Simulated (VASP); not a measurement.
A convergence study with VASP on SrTe (rock salt): a few settings are varied, all else stays as given below, so the limit is that of these other settings. The cell's lengths are 1 % over those of the tabulated start and one atom is moved, so it is off equilibrium.

```
SrTe
1.0
    0.00000     3.36330     3.36330
    3.36330     0.00000     3.36330
    3.36330     3.36330     0.00000
Sr Te
1 1
Direct
  0.00000   0.00000   0.00000
  0.49099   0.50901   0.50901
```

All values below come from PBE GGA, VASP's PBE PAW potentials (set 64) (plane waves; VASP). The last row used: 900 eV cut-off, 6×6×6 Γ-centred mesh, Gaussian smearing of 0.050 eV, potentials Sr_sv Te_GW.

Unless said otherwise, spin-orbit coupling is left out, though it shifts the bands of the heavy elements here. Gaps are read on the run's mesh, which can miss a band edge. Energies of different potentials or hybrids have different zeros.

```csv
setting,E (eV/atom),pressure (GPa),gap on the mesh (eV),plane waves
"ENCUT = 300, POTCAR Sr_sv Te",-4.1318,-0.04,1.773,934
"ENCUT = 400, POTCAR Sr_sv Te",-4.1310,-0.01,1.773,1411
"ENCUT = 520, POTCAR Sr_sv Te",-4.1319,0.01,1.774,2085
"ENCUT = 700, POTCAR Sr_sv Te",-4.1319,0.02,1.774,3250
"ENCUT = 900, POTCAR Sr_sv Te",-4.1319,0.02,1.774,4720
"ENCUT = 300, POTCAR Sr_sv Te_GW",-4.1328,-0.05,1.772,934
"ENCUT = 400, POTCAR Sr_sv Te_GW",-4.1319,-0.02,1.773,1411
"ENCUT = 520, POTCAR Sr_sv Te_GW",-4.1328,0.01,1.773,2085
"ENCUT = 700, POTCAR Sr_sv Te_GW",-4.1328,0.01,1.773,3250
"ENCUT = 900, POTCAR Sr_sv Te_GW",-4.1330,0.02,1.773,4720
```

Left out are rungs that failed or repeat a setting and relaxations that didn't move; long series are thinned to 24 rows.

The compound is SrTe in the rock salt structure. The cell was not relaxed at this level, it is distorted from the ideal structure.
